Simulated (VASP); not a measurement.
Consider the following.

```
CELL_PARAMETERS angstrom
      2.56967     1.48360     4.65800
     -2.56967     1.48360     4.65800
      0.00000    -2.96720     4.65800
ATOMIC_POSITIONS crystal
  Mg 0.50000 0.50000 0.50000
  W  0.00000 0.00000 0.00000
  F  0.24539 0.63491 0.86538
  F  0.75461 0.36509 0.13462
  F  0.86538 0.24539 0.63491
  F  0.13462 0.75461 0.36509
  F  0.63491 0.86538 0.24539
  F  0.36509 0.13462 0.75461
```

Computed with PBEsol GGA, VASP's PBE PAW potentials (set 64) (plane waves; VASP 6.6.1). Run with 400 eV cut-off, 3×3×3 Γ-centred mesh, Fermi-Dirac smearing of 0.010 eV, potentials Mg W_sv F.

At this cut-off the stress carries a Pulay error, which pulls relaxed volumes low. Energy and stress use the plane-wave basis of the starting cell. The run has a spin-polarised start. Other spin orders were not tried in this run.

### Question
The ions, cell shape and volume are relaxed. What does this cell relax into?

### Answer

```
CELL_PARAMETERS angstrom
      2.43868     1.40797     4.57228
     -2.43868     1.40798     4.57228
      0.00000    -2.81594     4.57228
ATOMIC_POSITIONS crystal
  Mg 0.50000 0.50000 0.50000
  W  0.00000 0.00000 0.00000
  F  0.24663 0.59782 0.90094
  F  0.75337 0.40218 0.09906
  F  0.90094 0.24663 0.59782
  F  0.09906 0.75337 0.40218
  F  0.59782 0.90094 0.24663
  F  0.40218 0.09906 0.75337
```
Space group R-3 (148), at a tolerance of 0.03 Å. The cell ends with 2.00 μB, on the sites 0.01 1.59 0.03 0.03 0.03 0.03 0.03 0.03 μB.

### Question
How do energy and volume change from the first to the last step?

### Answer
The energy (σ→0) changes by -47.4 meV/atom and the volume by -11.6 %, in 28 ionic steps.

The structure comes from a computed database's MgWF6 entry; how it stands against other phases isn't given here. This run relaxes it. Symmetry was kept, so distortions that lower it aren't found. The k-mesh is coarse (spacing up to 0.52 per Å, 2π included), so the numbers may not be converged in it. The run is one of a series of settings (EDIFFG = -0.01, IBRION = 2, ISIF = 3, NSW = 50 against the base run), some of them coarse on purpose.
